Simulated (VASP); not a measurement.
# C₂H₂S: electric field gradients

C₂H₂S, molecule in box, 5 atoms in the cell. PBEsol, electric field gradients; PAW potentials C, S, H (PBE set).

Vacuum (Å): 14.

## Input

INCAR:
```
SYSTEM = H2C2S
GGA = PS
PREC = Accurate
ENCUT = 1000
EDIFF = 1E-8
LREAL = .False.
LASPH = .True.
ALGO = Normal
NELM = 120
LWAVE = .False.
LCHARG = .False.
ISMEAR = 0
SIGMA = 0.01
LEFG = .True.
QUAD_EFG = 0 -67.8 2.86
```

KPOINTS:
```
k-points
0
Gamma
  1 1 1
```

POSCAR:
```
H2C2S
1.0
   18.0800000000      0.0000000000      0.0000000000
    0.0000000000     15.5600000000      0.0000000000
    0.0000000000      0.0000000000     14.2100000000
C S H
2 1 2
Direct
    0.4457770979      0.4558579685      0.5018085855
    0.5120105094      0.4634607995      0.5035116115
    0.6048312992      0.4651381722      0.5075439831
    0.3871487837      0.4499839332      0.5001407460
    0.6128512163      0.5500160668      0.4924560169
```

Commands:
```
cat potpaw_PBE.64/C/POTCAR potpaw_PBE.64/S/POTCAR potpaw_PBE.64/H/POTCAR > POTCAR
mpirun -np 4 vasp_gam > vasp.out
```

## Result

Field gradients:

| Atoms | Vzz (V/Å²) | Cq (MHz) | Asymmetry |
|---|---|---|---|
| C1 | -32.55 | – | 0.79 |
| C2 | -20.85 | – | 0.22 |
| S1 | -241.74 | 39.63 | 0.73 |
| H1 | 33.23 | 0.23 | 0.03 |
| H2 | 21.66 | 0.15 | 0.16 |

Isotopes: S-33, H-2.

VASP 6.6.1 took 306 s on 4 cores (Intel Xeon Platinum 8259CL @ 2.50GHz (Skylake/Cascade Lake)), a shared host.
